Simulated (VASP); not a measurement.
Bulk AlAs (zinc blende, no vacuum) strained like a (110) film: the strain is along the cubic axis that lies in the plane, the other in-plane axis is held at its unstrained length, and the normal axis and ions are relaxed with PBEsol. Gaps from mBJ with SOC in VASP (PAW), over mesh and path in the film cell's folded zone.

```
strain (%)  gap (eV)
----------  --------
-1             1.972
+1             2.082
```

Question: Take the line through the two rows and predict the gap at +2 %.

Answer: The slope is 0.055 eV per cent, which gives 2.027 + (0.055)(+2) = 2.14 eV. The run gave 2.05 eV, -0.09 eV from the line, so the dependence isn't linear over this range; another valley or band may have taken over.

Runs of the series that failed, ran out of time, didn't relax or are held back are left out.

The compound is AlAs in the zinc blende structure.
